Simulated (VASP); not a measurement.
# SiBr₂: constrained RPA: how the levels kept from screening move one pair's Coulomb integrals

SiBr₂, molecule in box, 3 atoms in the cell. PBE, constrained RPA for the effective Coulomb interaction; PAW potentials Br_GW, Si_GW (PBE set).

Room added around the molecule (Å): 8; Target states: HOMO and LUMO; Empty bands asked for: 295; Cutoff of the response function (eV): 80.

## Input

INCAR.step1:
```
SYSTEM = SiBr2
ALGO = Normal
EDIFF = 1E-7
ENCUT = 350
GGA = PE
ISMEAR = -1
LASPH = .True.
LCHARG = .False.
LWAVE = .True.
NELM = 150
PREC = Accurate
SIGMA = 0.02
```

INCAR.step2, as INCAR.step1 but for:
```
- NELM = 150
+ LOPTICS = .True.
+ NBANDS = 304
+ NELM = 40
+ NELMIN = 12
```

INCAR.step3:
```
SYSTEM = SiBr2
ALGO = CRPA
ENCUT = 350
ENCUTGW = 80
GGA = PE
ISMEAR = -1
LASPH = .True.
LCHARG = .False.
LOCALIZED_BASIS = BLOCH
LWAVE = .False.
NBANDS = 304
NTARGET_STATES = 9 10
PREC = Accurate
PRECFOCK = Fast
SIGMA = 0.02
```

INCAR.step4, as INCAR.step3 but for:
```
+ NCRPA_BANDS = 9 10
```

INCAR.step5 to INCAR.step6 change the same tag again: NCRPA_BANDS = 8 9 10 11, 7 8 9 10 11 12.

KPOINTS:
```
k-points
0
Gamma
  1 1 1
```

POSCAR:
```
SiBr2
1.0
    9.7500000000      0.0000000000      0.0000000000
    0.0000000000     11.1300000000      0.0000000000
    0.0000000000      0.0000000000      9.0500000000
Br Si
2 1
Direct
    0.5894923100      0.6408221000      0.5578618800
    0.4673282100      0.3591779000      0.4497182400
    0.4105076900      0.5548921800      0.4421381200
```

Commands (each step's output is kept before the next begins):
```
cat potpaw_PBE.64/Br_GW/POTCAR potpaw_PBE.64/Si_GW/POTCAR > POTCAR
cp INCAR.step1 INCAR
mpirun -np 4 vasp_std > vasp.out
cp INCAR.step2 INCAR
mpirun -np 4 vasp_std > vasp.out
cp INCAR.step3 INCAR
mpirun -np 4 vasp_std > vasp.out
rm WFULL*.tmp
cp INCAR.step4 INCAR
mpirun -np 4 vasp_std > vasp.out
rm WFULL*.tmp
cp INCAR.step5 INCAR
mpirun -np 4 vasp_std > vasp.out
rm WFULL*.tmp
cp INCAR.step6 INCAR
mpirun -np 4 vasp_std > vasp.out
```

## Result

- Smallest screened Coulomb mean in the table (eV): 6.24
- Largest (eV): 6.35

The same integrals with different levels kept from screening:

| Transitions left out of the screening | Number of target states | Screened Coulomb mean (eV) | Screened exchange between states (eV) | Bare exchange between states (eV) |
|---|---|---|---|---|
| nothing | 2 | 6.24 | 0.27 | 0.76 |
| HOMO and LUMO (bands 9 to 10) | 2 | 6.24 | 0.43 | 0.76 |
| HOMO-1 to LUMO+1 (bands 8 to 11) | 2 | 6.28 | 0.43 | 0.76 |
| HOMO-2 to LUMO+2 (bands 7 to 12) | 2 | 6.35 | 0.43 | 0.76 |

Target levels:

| Band | Energy (eV) | Occupation |
|---|---|---|
| 9 | -5.87 | 1.00 |
| 10 | -3.16 | 0.00 |

VASP 6.6.1 took 67 s on 4 cores (Intel Xeon Platinum 8488C (Sapphire Rapids)), a shared host.
